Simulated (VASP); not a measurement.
# NbN (NbN strained to the junction's net) (R-3m) in VASP: further runs

The runs below take NbN (NbN strained to the junction's net) through single point, with PBE+D3(BJ).

All numbers are computed with VASP 6.6.1; they aren't measurements. Logs are shortened: lines on timing, memory, paths and dates and some standing lists are left out, and cuts for length are marked.

### Step 1. The cell of the first run

The structure is trigonal, space group R-3m (No. 166). Conventional cell: a = 3.120 Å, b = 3.120 Å, c = 7.535 Å, α = 90.00°, β = 90.00°, γ = 120.00°. Nb (site symmetry -3m) has 6 N at 2.20 Å within 2.9 Å. N (site symmetry -3m) has 6 Nb at 2.20 Å within 2.9 Å.

### Step 2. Single point, PBE+D3(BJ)

The input, INCAR:

```
SYSTEM = NbN
PREC = Accurate
ENCUT = 520
EDIFF = 1E-6
ISMEAR = -1
SIGMA = 0.1
LREAL = .FALSE.
LASPH = .TRUE.
NELM = 60
ALGO = Normal
ISIF = 2
LWAVE = .FALSE.
LCHARG = .TRUE.
GGA = PE
IVDW = 12
LELF = .TRUE.
LVHAR = .TRUE.
NBANDS = 36
```

The input, KPOINTS:

```
regular mesh
0
G
  12 12 4
  0 0 0
```

The input, POSCAR:

```
NbN
1.0
    3.1200000000      0.0000000000      0.0000000000
   -1.5600000000      2.7019992598      0.0000000000
    0.0000000000      0.0000000000      7.5354303835
Nb N
3 3
Direct
    0.0000000000      0.0000000000      0.0000000000
    0.6666666667      0.3333333333      0.3333333333
    0.3333333333      0.6666666667      0.6666666667
    0.3333333333      0.6666666667      0.1666666667
    0.0000000000      0.0000000000      0.5000000000
    0.6666666667      0.3333333333      0.8333333333
```

Potentials or basis: VASP PAW PBE potentials, release 64 (Nb_sv, N).

Launch:

```sh
$ cat potpaw_PBE.64/Nb_sv/POTCAR potpaw_PBE.64/N/POTCAR > POTCAR
$ mpirun -np 1 vasp_std > vasp.out
```

OUTCAR:

```text
SYSTEM = NbN
   PREC = Accurate
   ENCUT = 520
   EDIFF = 1E-6
   ISMEAR = -1
   LREAL = .FALSE.
   LASPH = .TRUE.
   NELM = 60
   ISIF = 2
   GGA = PE
   IVDW = 12
 IVDW          = 12

 ion  position               nearest neighbor table
   1  0.000  0.000  0.000-   4 2.20   6 2.20   4 2.20   6 2.20   6 2.20   4 2.20
   2  0.667  0.333  0.333-   4 2.20   4 2.20   5 2.20   4 2.20   5 2.20   5 2.20
   3  0.333  0.667  0.667-   6 2.20   6 2.20   5 2.20   6 2.20   5 2.20   5 2.20
   4  0.333  0.667  0.167-   2 2.20   2 2.20   1 2.20   2 2.20   1 2.20   1 2.20
   5  0.000  0.000  0.500-   2 2.20   3 2.20   3 2.20   2 2.20   2 2.20   3 2.20
   6  0.667  0.333  0.833-   3 2.20   3 2.20   1 2.20   3 2.20   1 2.20   1 2.20

  LATTYP: Found a hexagonal cell.
 ALAT       =     3.1200000000
 C/A-ratio  =     2.4152020460

  Lattice vectors:

 A1 = (   3.1200000000,   0.0000000000,   0.0000000000)
 A2 = (  -1.5600000000,   2.7019992598,   0.0000000000)
 A3 = (   0.0000000000,   0.0000000000,   7.5354303835)

Analysis of symmetry for initial positions (statically):
=====================================================================
 Subroutine PRICEL returns following result:

  LATTYP: Found a trigonal (rhomboedric) cell.
 ALAT       =     3.0909529469
 COS(alpha) =     0.4905584013

  Lattice vectors:

 A1 = (  -1.5599999997,  -0.9006664201,  -2.5118101283)
 A2 = (  -0.0000000002,   1.8013328400,  -2.5118101276)
 A3 = (   1.5599999998,  -0.9006664198,  -2.5118101276)

   3 primitive cells build up your supercell.

 Routine SETGRP: Setting up the symmetry group for a
 hexagonal supercell.

 Subroutine GETGRP returns: Found 12 space group operations
 (whereof 12 operations were pure point group operations)
 out of a pool of 24 trial point group operations.

The static configuration has the point symmetry D_3d.

Analysis of symmetry for dynamics (positions and initial velocities):
=====================================================================
 Subroutine PRICEL returns following result:

  LATTYP: Found a trigonal (rhomboedric) cell.
 ALAT       =     3.0909529469
 COS(alpha) =     0.4905584013

  Lattice vectors:

 A1 = (  -1.5599999997,  -0.9006664201,  -2.5118101283)
 A2 = (  -0.0000000002,   1.8013328400,  -2.5118101276)
 A3 = (   1.5599999998,  -0.9006664198,  -2.5118101276)

   3 primitive cells build up your supercell.

 Routine SETGRP: Setting up the symmetry group for a
 hexagonal supercell.

 Subroutine GETGRP returns: Found 12 space group operations
 (whereof 12 operations were pure point group operations)
 out of a pool of 24 trial point group operations.

The dynamic configuration has the point symmetry D_3d.

 Subroutine INISYM returns: Found 12 space group operations
 (whereof 12 operations are pure point group operations),
 and found     3 'primitive' translations

----------------------------------------------------------------------------------------

                                     Primitive cell

  volume of cell :      21.1752

  direct lattice vectors                    reciprocal lattice vectors
    -1.560000000 -0.900666420 -2.511810128    -0.320512821 -0.185048163 -0.132706421
    -0.000000000  1.801332840 -2.511810128    -0.000000000  0.370096326 -0.132706421
     1.560000000 -0.900666420 -2.511810128     0.320512821 -0.185048163 -0.132706421

  length of vectors
     3.090952947  3.090952946  3.090952946     0.393169537  0.393169537  0.393169537

  position of ions in fractional coordinates (direct lattice)
     0.000000000  0.000000000  0.000000000
     0.500000000  0.500000000  0.500000000

  ion indices of the primitive-cell ions
   primitive index   ion index
                 1           1
                 2           4

----------------------------------------------------------------------------------------

 KPOINTS: regular mesh

Automatic generation of k-mesh.
 Grid dimensions read from file:
 generate k-points for:   12   12    4

 Generating k-lattice:

  Cartesian coordinates                     Fractional coordinates (reciprocal lattice)
     0.026709402  0.015420680  0.000000000     0.083333333  0.000000000  0.000000000
     0.000000000  0.030841361  0.000000000     0.000000000  0.083333333  0.000000000
     0.000000000  0.000000000  0.033176605     0.000000000  0.000000000  0.250000000

  Length of vectors
     0.030841361  0.030841361  0.033176605

  Shift w.r.t. Gamma in fractional coordinates (k-lattice)
     0.000000000  0.000000000  0.000000000

 Subroutine IBZKPT returns following result:
 ===========================================

 Found     69 irreducible k-points:

 Following reciprocal coordinates:
            Coordinates               Weight
  0.000000  0.000000  0.000000      1.000000
  0.083333  0.000000  0.000000      6.000000
  0.166667  0.000000  0.000000      6.000000
  0.250000 -0.000000  0.000000      6.000000
  0.333333  0.000000  0.000000      6.000000
  0.416667  0.000000  0.000000      6.000000
[... 16 lines left out ...]
  0.166667  0.000000  0.250000      6.000000
  0.000000  0.166667  0.250000      6.000000
 [... further k-points ...]
   k-points           NKPTS =     69   k-points in BZ     NKDIM =     69   number of bands    NBANDS=     36
   number of dos      NEDOS =    301   number of ions     NIONS =      6
   total plane-waves  NPLWV =  32256
   dimension x,y,z NGX =    24 NGY =   24 NGZ =   56
   dimension x,y,z NGXF=    48 NGYF=   48 NGZF=  112
   ions per type =               3   3
   NGX,Y,Z   is equivalent  to a cutoff of  12.79, 12.79, 12.35 a.u.
   NGXF,Y,Z  is equivalent  to a cutoff of  25.58, 25.58, 24.71 a.u.
 SYSTEM =  NbN
   PREC   = accura    normal or accurate (medium, high low for compatibility)
   ISTART =      0    job   : 0-new  1-cont  2-samecut
   ICHARG =      2    charge: 1-file 2-atom 10-const
   ISPIN  =      1    spin polarized calculation?
   LNONCOLLINEAR =      F non collinear calculations
   LSORBIT =      F    spin-orbit coupling
   LASPH  =      T    aspherical Exc in radial PAW
   ENCUT  =  520.0 eV  38.22 Ry    6.18 a.u.   5.80  5.80 14.01*2*pi/ulx,y,z
   NELM   =     60;   NELMIN=  2; NELMDL= -5     # of ELM steps
   EDIFF  = 0.1E-05   stopping-criterion for ELM
   LREAL  =      F    real-space projection
   EDIFFG = 0.1E-04   stopping-criterion for IOM
   NSW    =      0    number of steps for IOM
   IBRION =     -1    ionic relax: 0-MD 1-quasi-New 2-CG
   NFREE  =      0    steps in history (QN), initial steepest desc. (CG)
   ISIF   =      2    stress and relaxation
   ISYM   =      2    0-nonsym 1-usesym 2-fastsym
   POTIM  = 0.5000    time-step for ionic-motion
   TEBEG  =    0.0;   TEEND  =   0.0 temperature during run
   PSTRESS=    0.0 pullay stress
   NELECT =      54.0000    total number of electrons
   NUPDOWN=      -1.0000    fix difference up-down
   EMIN   =  10.00;   EMAX   =-10.00  energy-range for DOS
   EFERMI =   0.00;   METHOD = LEGACY
   ISMEAR =    -1;   SIGMA  =   0.10  broadening in eV -4-tet -1-fermi 0-gaus
   EFERMI_NEDOS =   21; number of points for ismear=-14 and -15
   IALGO  =     38    algorithm
   IMIX   =      4    mixing-type and parameters
     AMIX     =   0.40;   BMIX     =  1.00
     AMIX_MAG =   1.60;   BMIX_MAG =  1.00
  volume/ion in A,a.u.               =      10.59        71.45
  Fermi-wavevector in a.u.,A,eV,Ry     =   1.550804  2.930594 32.721899  2.404992
  Thomas-Fermi vector in A             =   2.655414
   LORBIT       =      0    0 simple, 1 ext, 2 COOP (PROOUT), +10 PAW based schemes
   GGA     = PE    functional components
   LHFCALC =     F    Hartree Fock is set to
   AEXX    =    0.0000 exact exchange contribution
   IVDW    =    12    specifies the selected vdW correction
   LEPSILON=     F    determine dielectric tensor
   LRPA    =     F    only Hartree local field effects (RPA)
 non-spin polarized calculation
  energy-cutoff  :      520.00
  volume of cell :       63.53
 maximum number of plane-waves:      1726
   NGX = 11   NGY = 11   NGZ = 29

 number of electron      53.9999998 magnetization

 Free energy of the ion-electron system (eV)
  ---------------------------------------------------
  ext. energy  EPLUGINS =         0.00000000
  ---------------------------------------------------
  free energy    TOTEN  =       -61.62921221 eV

  energy without entropy =      -61.53653509  energy(sigma->0) =      -61.58287365

 E-fermi :  14.0062     XC(G=0): -13.3863

 val. band max:       13.9957691011   @ k =   0.1667   0.0833   0.5000
 cond. band min:      14.0135409134   @ k =   0.3333   0.0000   0.2500
 fundamental gap:      0.0177718123
 Fermi energy:        14.0061808883

 k-point     1 :       0.0000    0.0000    0.0000
  band No.  band energies     occupation
      1     -42.3919      2.00000
      2     -42.2843      2.00000
      3     -42.2843      2.00000
      4     -18.8531      2.00000
      5     -18.8531      2.00000
      6     -18.1278      2.00000
[... 28 lines left out ...]
     35      14.4261      0.02956
     36      17.2538      0.00000

 k-point     2 :       0.0833    0.0000    0.0000
  band No.  band energies     occupation
      1     -42.3840      2.00000
      2     -42.2798      2.00000
      3     -42.2796      2.00000
      4     -18.8415      2.00000
      5     -18.8407      2.00000
      6     -18.1946      2.00000
[... 28 lines left out ...]
     35      15.3569      0.00000
     36      17.6557      0.00000

 k-point     3 :       0.1667    0.0000    0.0000
  band No.  band energies     occupation
      1     -42.3621      2.00000
      2     -42.2681      2.00000
      3     -42.2665      2.00000
      4     -18.8169      2.00000
      5     -18.8116      2.00000
      6     -18.3211      2.00000
[... 28 lines left out ...]
     35      16.1032      0.00000
     36      17.1892      0.00000

 k-point     4 :       0.2500   -0.0000    0.0000
  band No.  band energies     occupation
      1     -42.3308      2.00000
      2     -42.2534      2.00000
      3     -42.2483      2.00000
      4     -18.8067      2.00000
      5     -18.8052      2.00000
      6     -18.5082      2.00000
[... 28 lines left out ...]
     35      16.9783      0.00000
     36      17.0040      0.00000

 k-point     5 :       0.3333    0.0000    0.0000
  band No.  band energies     occupation
      1     -42.2966      2.00000
      2     -42.2415      2.00000
      3     -42.2298      2.00000
      4     -18.8741      2.00000
      5     -18.8392      2.00000
      6     -18.7286      2.00000
[... 655 lines left out ...]
 k-point    22 :       0.0000    0.0833    0.2500
  band No.  band energies     occupation
      1     -42.3747      2.00000
      2     -42.3149      2.00000
      3     -42.2539      2.00000
      4     -19.0174      2.00000
      5     -18.5948      2.00000
      6     -18.1757      2.00000
[... 28 lines left out ...]
     35      15.8504      0.00000
     36      16.6193      0.00000

 k-point    23 :       0.1667    0.0000    0.2500
  band No.  band energies     occupation
      1     -42.3542      2.00000
      2     -42.2982      2.00000
      3     -42.2443      2.00000
      4     -18.9483      2.00000
      5     -18.6136      2.00000
      6     -18.3601      2.00000
[... 28 lines left out ...]
     35      16.2382      0.00000
     36      16.4748      0.00000

 k-point    24 :       0.0000    0.1667    0.2500
  band No.  band energies     occupation
      1     -42.3533      2.00000
      2     -42.3000      2.00000
      3     -42.2434      2.00000
      4     -18.9574      2.00000
      5     -18.6378      2.00000
      6     -18.2777      2.00000
[... 28 lines left out ...]
     35      16.1313      0.00000
     36      16.1609      0.00000

 [... further k-points ...]

------------------------ aborting loop because EDIFF is reached ----------------------------------------

 Edisp (eV)   -3.05889

 E8    (eV) :    -1.3299

  FORCE on cell =-STRESS in cart. coord.  units (eV):
  Direction    XX          YY          ZZ          XY          YZ          ZX
  --------------------------------------------------------------------------------------
  -------------------------------------------------------------------------------------
  Total      -1.07562    -1.07562    -0.22679    -0.00000    -0.00000    -0.00000
  in kB     -27.12814   -27.12814    -5.71979    -0.00000    -0.00000    -0.00000
  external pressure =      -19.99 kB  Pullay stress =        0.00 kB

 VOLUME and BASIS-vectors are now :
 -----------------------------------------------------------------------------
  energy-cutoff  :      520.00
  volume of cell :       63.53
      direct lattice vectors                 reciprocal lattice vectors
     3.120000000  0.000000000  0.000000000     0.320512821  0.185048163  0.000000000
    -1.560000000  2.701999260  0.000000000     0.000000000  0.370096326  0.000000000
     0.000000000  0.000000000  7.535430383     0.000000000  0.000000000  0.132706421

 POSITION                                       TOTAL-FORCE (eV/Angst)
 -----------------------------------------------------------------------------------
      0.00000      0.00000      0.00000        -0.000000     -0.000000     -0.000000
      1.56000      0.90067      2.51181         0.000000      0.000000      0.000000
     -0.00000      1.80133      5.02362        -0.000000     -0.000000     -0.000000
     -0.00000      1.80133      1.25591         0.000000     -0.000000     -0.000000
      0.00000      0.00000      3.76772         0.000000     -0.000000     -0.000000
      1.56000      0.90067      6.27953        -0.000000     -0.000000     -0.000000
 -----------------------------------------------------------------------------------
    total drift:                                0.000000      0.000000     -0.000000

  FREE ENERGIE OF THE ION-ELECTRON SYSTEM (eV)
  ---------------------------------------------------
  free  energy   TOTEN  =       -64.6881005964 eV

  energy  without entropy=      -64.5954234789  energy(sigma->0) =      -64.64176204
```

It took 1.9 min on 1 thread of Intel Xeon 6975P-C, shared host; peak memory 0.26 GiB.

Results:

```
Free energy                : -64.6881 eV
Pressure                   : -2.0 GPa
Band gap on the k mesh     : zero (band 27 reaches 15.39 eV, above the bottom of band 28 at 12.72 eV)
Dispersion energy per atom : -0.510 eV
```

Caveat: pairwise dispersion overbinds metals, which lowers pressure and volume.

(Continued in part 2 of 2.)
